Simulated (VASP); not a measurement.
```xyz
8
Lattice="4.6869 0.0000 0.0000 0.0000 4.6869 0.0000 0.0000 0.0000 4.6869" Properties=species:S:1:pos:R:3 pbc="T T T"
Si     0.7575     1.5859     3.1010
Si     3.1010     0.7575     1.5859
Si     3.9294     3.9294     3.9294
Si     1.5859     3.1010     0.7575
Ru     4.0711     2.9593     1.7277
Ru     1.7277     4.0711     2.9593
Ru     0.6158     0.6158     0.6158
Ru     2.9593     1.7277     4.0711
```

Level of theory: PBEsol GGA, VASP's PBE PAW potentials (set 64) (plane waves; VASP). Settings: 480 eV cut-off, 8×8×8 Γ-centred mesh, Gaussian smearing of 0.050 eV, potentials Si Ru_pv.

Each row applies one change to this cell, which was relaxed at other settings and keeps the small stress of the first row; at a fixed cut-off the stress holds a Pulay part, so it need not integrate to ΔE exactly. Stress is in GPa, positive when the cell is compressed; gaps are those on the k-mesh, and 0.00 means metallic.

| change | ΔE (meV/atom) | σxx | σyy | σzz | largest shear component, with its sign (GPa) | largest force (eV/Å) | gap (eV) |
|---|---|---|---|---|---|---|---|
| none | 0.0 | 0.59 | 0.59 | 0.59 | 0.00 | 0.012 | 0.24 |
| isotropic strain of +0.5 % with the ions relaxed | 1.3 | -2.84 | -2.84 | -2.84 | 0.00 | 0.000 | 0.24 |
| isotropic strain of -0.5 % with the ions relaxed | 2.9 | 4.17 | 4.17 | 4.17 | 0.00 | 0.001 | 0.25 |
| isotropic strain of +1.0 % with the ions relaxed | 6.6 | -5.92 | -5.92 | -5.92 | 0.00 | 0.000 | 0.22 |
| isotropic strain of -1.0 % with the ions relaxed | 10.2 | 8.14 | 8.14 | 8.14 | 0.00 | 0.001 | 0.26 |
| isotropic strain of +1.5 % with the ions relaxed | 15.6 | -8.73 | -8.73 | -8.73 | 0.00 | 0.001 | 0.21 |
| isotropic strain of -1.5 % with the ions relaxed | 22.4 | 12.45 | 12.45 | 12.45 | 0.00 | 0.002 | 0.26 |
| isotropic strain of +2.0 % with the ions relaxed | 28.1 | -11.30 | -11.30 | -11.30 | 0.00 | 0.002 | 0.20 |
| isotropic strain of -2.0 % with the ions relaxed | 39.6 | 17.13 | 17.13 | 17.13 | 0.00 | 0.004 | 0.26 |
| isotropic strain of +2.5 % with the ions relaxed | 43.7 | -13.65 | -13.65 | -13.65 | 0.00 | 0.003 | 0.19 |
| isotropic strain of -2.5 % with the ions relaxed | 62.3 | 22.18 | 22.18 | 22.18 | 0.00 | 0.001 | 0.26 |
| isotropic strain of +3.0 % with the ions relaxed | 62.4 | -15.79 | -15.79 | -15.79 | 0.00 | 0.004 | 0.17 |
| isotropic strain of -3.0 % with the ions relaxed | 90.7 | 27.64 | 27.64 | 27.64 | 0.00 | 0.001 | 0.26 |

Failed runs are left out, and for metals the shear rows, which the mesh's noise covers.

The compound is RuSi in the B20 structure.
